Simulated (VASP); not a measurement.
A 63-atom supercell of SiC (zinc blende) holds Ge on the Si site with a neighbouring C vacancy in charge state +0. Its atoms are relaxed twice with PBE, once without spin polarisation (a closed shell, 0 μB) and once with the total moment held at 2 μB. The energies compared are single points on these geometries, from HSE06 screened hybrid, VASP's PBE PAW potentials (set 64) (plane waves; VASP 6.6.1). Numerical set-up: PREC = Normal, LREAL = Auto, ISYM = 0, EDIFF = 1E-5, 400 eV cut-off, 1×1×1 Γ-centred mesh, Gaussian smearing of 0.050 eV, potentials Si C Ge.

The supercell is sampled at Γ alone, which is coarse: total energies, pressure and levels can be off, energies of defects by several tenths of an eV.

Problem. Which spin state lies lower in this set-up, and by how much? Does that settle the ground state?

Solution. The state with 2 μB lies lower, by 0.07 eV. That doesn't settle the ground state: the difference is smaller than the error that sampling at Γ alone can bring, and an open-shell state with zero total moment wasn't tried.

The cell is a supercell with a defect, built from SiC (zinc blende). The cell's shape comes from a PBE relaxation.
